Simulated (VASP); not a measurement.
# GdSe2 (Fm-3m) in VASP: further runs, part 2 of 2

VASP 6.6.1.

### 4 Single point, PBEsol, collinear spin, ferromagnetic start

This run uses another cell than the first one, of 26.10 Å³/atom.

File INCAR:

```
PREC = Accurate ; ENCUT = 520
EDIFF = 1E-6 ; ISMEAR = 0
SIGMA = 0.05 ; LREAL = F
LASPH = T ; NELM = 150
ALGO = Normal ; ISIF = 2
LWAVE = F ; LCHARG = T
ISPIN = 2 ; MAGMOM = 7.57 0 0
LORBIT = 11 ; LMAXMIX = 6
GGA = PS ; LELF = T
LVHAR = T ; NBANDS = 26
```

File KPOINTS:

```
Automatic mesh
0
Gamma
  8 8 8
```

File POSCAR:

```
GdSe2
1.0
    0.0000000000      3.3957186280      3.3957186280
    3.3957186280      0.0000000000      3.3957186280
    3.3957186280      3.3957186280      0.0000000000
Gd Se
1 2
Direct
    0.0000000000      0.0000000000      0.0000000000
    0.2500000000      0.2500000000      0.2500000000
    0.7500000000      0.7500000000      0.7500000000
```

Started as:

```
cat potpaw_PBE.64/Gd/POTCAR potpaw_PBE.64/Se/POTCAR > POTCAR
mpirun -np 1 vasp_std > vasp.out
```

It took 11 min on 1 thread of Intel Xeon 8259CL, shared host; peak memory 0.31 GiB.

It converged, with:

| Property | Result |
| --- | --- |
| Free energy | -23.8225 eV |
| Pressure | 0.1 GPa |
| Net moment | 6.75 μB per cell |
| Site moments | Gd +6.75; Se -0.08 μB |
| Valence electrons inside the program's atomic spheres | Gd 15.15; Se 3.84 |

Levels at points of the mesh, in eV from the Fermi level:
Spin up:
| k point | band 16 | band 17 | band 18 | band 19 | band 20 | band 21 |
| --- | --- | --- | --- | --- | --- | --- |
| (0.00, 0.00, 0.00) | -3.51 | 0.38 | 0.38 | 0.38 | 2.21 | 2.21 |
| (0.50, 0.00, 0.00) | -2.21 | -1.62 | -1.21 | -1.21 | 2.82 | 2.82 |
| (0.50, 0.50, 0.00) | -2.72 | -0.41 | -0.41 | 1.35 | 1.93 | 3.48 |
Spin down:
| k point | band 10 | band 11 | band 12 | band 13 | band 14 | band 15 |
| --- | --- | --- | --- | --- | --- | --- |
| (0.00, 0.00, 0.00) | -0.05 | -0.05 | -0.05 | 1.46 | 1.46 | 1.46 |
| (0.50, 0.00, 0.00) | -1.86 | -1.39 | -1.39 | 1.33 | 1.40 | 1.40 |
| (0.50, 0.50, 0.00) | -0.29 | -0.29 | 0.44 | 1.35 | 1.39 | 1.39 |

Caveat: the PAW data sets were made with another functional, which shifts forces and pressure a little; spin-orbit coupling is left out, which moves the levels of the heavy elements; a cell with one magnetic atom can't hold antiferromagnetic order, which such compounds often take; semilocal functionals describe open f shells poorly, which spoils levels, moments and volumes. With open d or f shells a metallic result of PBEsol can be an artefact of self-interaction; +U or a hybrid may open a gap.

### 5 Single point, PBEsol, collinear spin, ferromagnetic start (26.63 Å³/atom)

This run uses another cell than the first one, of 26.63 Å³/atom.

File INCAR:

```
SYSTEM = GdSe2
PREC = Accurate
ENCUT = 520
EDIFF = 1E-6
ISMEAR = 0
SIGMA = 0.05
LREAL = .FALSE.
LASPH = .TRUE.
NELM = 150
ALGO = Normal
ISIF = 2
LWAVE = .FALSE.
LCHARG = .TRUE.
ISPIN = 2
MAGMOM = 7.57 0 0
LORBIT = 11
LMAXMIX = 6
GGA = PS
LELF = .TRUE.
LVHAR = .TRUE.
NBANDS = 26
```

File KPOINTS:

```
regular mesh
0
G
  8 8 8
  0 0 0
```

File POSCAR:

```
GdSe2
1.0
    0.0000000000      3.4182074862      3.4182074862
    3.4182074862      0.0000000000      3.4182074862
    3.4182074862      3.4182074862      0.0000000000
Gd Se
1 2
Direct
    0.0000000000      0.0000000000      0.0000000000
    0.2500000000      0.2500000000      0.2500000000
    0.7500000000      0.7500000000      0.7500000000
```

Started as:

```
cat potpaw_PBE.64/Gd/POTCAR potpaw_PBE.64/Se/POTCAR > POTCAR
mpirun -np 1 vasp_std > vasp.out
```

Run time: 8.2 min. Hardware: 1 thread of Intel Xeon 8259CL, shared host; peak memory 0.31 GiB.

Results (log left out):

```
Free energy                                           : -23.8176 eV
Pressure                                              : -1.0 GPa
Net moment                                            : 6.75 μB per cell
Site moments                                          : Gd +6.75; Se -0.08 μB
Valence electrons inside the program's atomic spheres : Gd 15.14; Se 3.83
```

Levels at points of the mesh, in eV from the Fermi level:
Spin up:
```
           k point  band 15  band 16  band 17  band 18  band 19  band 20  band 21  band 22
(0.00, 0.00, 0.00)    -3.41    -3.41     0.37     0.37     0.37     2.24     2.24     4.33
(0.50, 0.00, 0.00)    -2.63    -2.18    -1.59    -1.19    -1.19     2.82     2.82     4.20
(0.50, 0.50, 0.00)    -2.68    -2.68    -0.38    -0.38     1.31     1.95     3.46     4.16
```
Spin down:
```csv
k point,band 8,band 9,band 10,band 11,band 12,band 13,band 14,band 15,band 16,band 17
"(0.00, 0.00, 0.00)",-3.36,-3.36,-0.05,-0.05,-0.05,1.41,1.41,1.41,1.45,1.73
"(0.50, 0.00, 0.00)",-2.56,-2.11,-1.82,-1.36,-1.36,1.29,1.36,1.36,1.41,1.53
"(0.50, 0.50, 0.00)",-2.77,-2.77,-0.28,-0.28,0.43,1.31,1.34,1.34,1.38,1.46
```

Caveat: the PAW data sets were made with another functional, which shifts forces and pressure a little; spin-orbit coupling is left out, which moves the levels of the heavy elements; a cell with one magnetic atom can't hold antiferromagnetic order, which such compounds often take; semilocal functionals describe open f shells poorly, which spoils levels, moments and volumes. With open d or f shells a metallic result of PBEsol can be an artefact of self-interaction; +U or a hybrid may open a gap.

### 6 Single point, PBEsol, collinear spin, ferromagnetic start (27.15 Å³/atom)

This run uses another cell than the first one, of 27.15 Å³/atom.

File INCAR:

```
SYSTEM = GdSe2
PREC     = Accurate       ! precision mode
ENCUT    = 520            ! plane-wave cutoff, eV
EDIFF    = 1E-6           ! SCF threshold, eV
ISMEAR   = 0              ! smearing method
SIGMA    = 0.05           ! smearing width, eV
LREAL    = .False.        ! projectors in reciprocal space
LASPH    = .True.         ! aspherical terms in the spheres
NELM     = 150            ! most SCF steps
ALGO     = Normal         ! electronic algorithm
ISIF     = 2              ! what is computed and relaxed
LWAVE    = .False.        ! write WAVECAR
LCHARG   = .False.        ! write CHGCAR
ISPIN    = 2              ! spin polarisation
MAGMOM   = 7.58 0 0       ! initial moments
LORBIT   = 11             ! projections on sites
LMAXMIX  = 6              ! l up to which the mixer works
GGA      = PS             ! functional
NBANDS   = 26             ! bands
```

File KPOINTS:

```
regular mesh
0
Gamma
  8 8 8
  0 0 0
```

File POSCAR:

```
GdSe2
1.0
    0.0000000000      3.4404042607      3.4404042607
    3.4404042607      0.0000000000      3.4404042607
    3.4404042607      3.4404042607      0.0000000000
Gd Se
1 2
Direct
    0.0000000000      0.0000000000      0.0000000000
    0.2500000000      0.2500000000      0.2500000000
    0.7500000000      0.7500000000      0.7500000000
```

Potentials or basis: VASP PAW PBE potentials, release 64 (Gd, Se).

Started as:

```
cat potpaw_PBE.64/Gd/POTCAR potpaw_PBE.64/Se/POTCAR > POTCAR
mpirun -np 1 vasp_std > vasp.out
```

OUTCAR:

```text
SYSTEM = GdSe2
   PREC = Accurate
   ENCUT = 520
   EDIFF = 1E-6
   ISMEAR = 0
   LREAL = .False.
   LASPH = .True.
   NELM = 150
   ISIF = 2
   ISPIN = 2
   LORBIT = 11
   GGA = PS

 ion  position               nearest neighbor table
   1  0.000  0.000  0.000-   2 2.98   3 2.98   3 2.98   3 2.98   3 2.98   2 2.98   2 2.98   2 2.98

   2  0.250  0.250  0.250-   1 2.98   1 2.98   1 2.98   1 2.98
   3  0.750  0.750  0.750-   1 2.98   1 2.98   1 2.98   1 2.98

  LATTYP: Found a face centered cubic cell.
 ALAT       =     6.8808085214

  Lattice vectors:

 A1 = (   0.0000000000,   3.4404042607,   3.4404042607)
 A2 = (   3.4404042607,   0.0000000000,   3.4404042607)
 A3 = (   3.4404042607,   3.4404042607,   0.0000000000)

Analysis of symmetry for initial positions (statically):
=====================================================================
[... 1593 lines left out ...]
 [... further k-points ...]

------------------------ aborting loop because EDIFF is reached ----------------------------------------

  FORCE on cell =-STRESS in cart. coord.  units (eV):
  Direction    XX          YY          ZZ          XY          YZ          ZX
  --------------------------------------------------------------------------------------
  -------------------------------------------------------------------------------------
  Total       -1.1895713     -1.1895713     -1.1895713     -0.0000000     -0.0000000     -0.0000000
  in kB      -23.4014426    -23.4014426    -23.4014426     -0.0000000     -0.0000000     -0.0000000
  external PRESSURE =     -23.4014426 kB  Pullay stress =       0.0000000 kB

 VOLUME and BASIS-vectors are now :
 -----------------------------------------------------------------------------
  energy-cutoff  :      520.00
  volume of cell :       81.44
      direct lattice vectors                 reciprocal lattice vectors
     0.000000000  3.440404261  3.440404261    -0.145331758  0.145331758  0.145331758
     3.440404261  0.000000000  3.440404261     0.145331758 -0.145331758  0.145331758
     3.440404261  3.440404261  0.000000000     0.145331758  0.145331758 -0.145331758

 POSITION                                       TOTAL-FORCE (eV/Angst)
 -----------------------------------------------------------------------------------
      0.00000      0.00000      0.00000         0.000000      0.000000      0.000000
      1.72020      1.72020      1.72020        -0.000000     -0.000000     -0.000000
      5.16061      5.16061      5.16061         0.000000      0.000000      0.000000
 -----------------------------------------------------------------------------------
    total drift:                               -0.000000      0.000000      0.000000

  FREE ENERGIE OF THE ION-ELECTRON SYSTEM (eV)
  ---------------------------------------------------
  free  energy   TOTEN  =       -23.8013703221 eV

  energy  without entropy=      -23.7971320441  energy(sigma->0) =      -23.79925118

 total charge

# of ion       s       p       d       f       tot
--------------------------------------------------
    1        2.024   5.598   0.463   7.038  15.123
    2        1.467   2.337   0.018   0.000   3.823
    3        1.467   2.337   0.018   0.000   3.823
--------------------------------------------------
tot          4.959  10.272   0.499   7.038  22.768

 magnetization (x)

# of ion       s       p       d       f       tot
--------------------------------------------------
    1       -0.003  -0.073   0.055   6.772   6.751
    2       -0.002  -0.077   0.001   0.000  -0.078
    3       -0.002  -0.077   0.001   0.000  -0.078
--------------------------------------------------
tot         -0.007  -0.227   0.057   6.772   6.595
```

OSZICAR:

```text
N       E                     dE             d eps       ncg     rms          rms(c)
DAV:   1     0.192455060056E+03    0.19246E+03   -0.11031E+04  4344   0.501E+03
DAV:   2     0.143479016931E+02   -0.17811E+03   -0.15098E+03  4292   0.476E+02
[... 26 lines left out ...]
DAV:  29    -0.238013622595E+02   -0.10353E-04   -0.42645E-05  4984   0.178E-01    0.734E-01
DAV:  30    -0.238013664056E+02   -0.41461E-05   -0.13834E-05  5230   0.104E-01    0.305E-01
DAV:  31    -0.238013648682E+02    0.15374E-05   -0.14485E-05  4154   0.155E-01    0.188E-01
DAV:  32    -0.238013668136E+02   -0.19454E-05   -0.68229E-06  4518   0.989E-02    0.113E-01
DAV:  33    -0.238013693732E+02   -0.25596E-05   -0.31871E-06  3536   0.652E-02    0.782E-02
DAV:  34    -0.238013703221E+02   -0.94887E-06   -0.91719E-07  2166   0.213E-02
   1 F= -.23801370E+02 E0= -.23799251E+02  d E =-.423828E-02  mag=     6.7441
```

stdout:

```text
POSCAR found type information on POSCAR GdSe
 POSCAR found :  2 types and       3 ions
 scaLAPACK will be used
 -----------------------------------------------------------------------------
|                                                                             |
|                                                                             |
|     You enforced a specific xc type in the INCAR file but a different       |
|     I HOPE YOU KNOW WHAT YOU ARE DOING!                                     |
|                                                                             |
 -----------------------------------------------------------------------------

 LDA part: xc-table for (Slater+PW92), standard interpolation
 POSCAR, INCAR and KPOINTS ok, starting setup
 FFT: planning ... GRIDC
 FFT: planning ... GRID_SOFT
 FFT: planning ... GRID
 WAVECAR not read
 entering main loop
```

Wall time 9.1 min (1 thread of Intel Xeon 8259CL, shared host); peak memory 0.32 GiB.

What came out:

| Quantity | Value |
| --- | --- |
| Free energy | -23.8014 eV |
| Pressure | -2.3 GPa |
| Net moment | 6.74 μB per cell |
| Site moments | Gd +6.75; Se -0.08 μB |
| Valence electrons inside the program's atomic spheres | Gd 15.12; Se 3.82 |

Caveat: the PAW data sets were made with another functional, which shifts forces and pressure a little; spin-orbit coupling is left out, which moves the levels of the heavy elements; a cell with one magnetic atom can't hold antiferromagnetic order, which such compounds often take; semilocal functionals describe open f shells poorly, which spoils levels, moments and volumes.

### 7 Summary

| cell | gap on the mesh (eV) | pressure (GPa) | moment (μB) |
| --- | --- | --- | --- |
| a = 4.737 Å, angles 60.0°, 3 atoms | none | 2.9 | 6.75 |
| a = 4.770 Å, angles 60.0°, 3 atoms | none | 1.4 | 6.75 |
| a = 4.802 Å, angles 60.0°, 3 atoms | none | 0.1 | 6.75 |
| a = 4.834 Å, angles 60.0°, 3 atoms | none | -1.0 | 6.75 |
| a = 4.865 Å, angles 60.0°, 3 atoms | none | -2.3 | 6.74 |

Alike in all rows: task single point; level PBEsol; potentials or basis VASP PAW PBE potentials, release 64 (Gd, Se); spin collinear, ferromagnetic start; k mesh 8 × 8 × 8; cutoff (eV) 520; smearing gaussian 0.05 eV.

Caveats: the PAW data sets were made with another functional, which shifts forces and pressure a little; spin-orbit coupling is left out, which moves the levels of the heavy elements; a cell with one magnetic atom can't hold antiferromagnetic order, which such compounds often take; semilocal functionals describe open f shells poorly, which spoils levels, moments and volumes.

Total energies depend on the potentials used, so only differences within one code and one set of settings carry meaning.
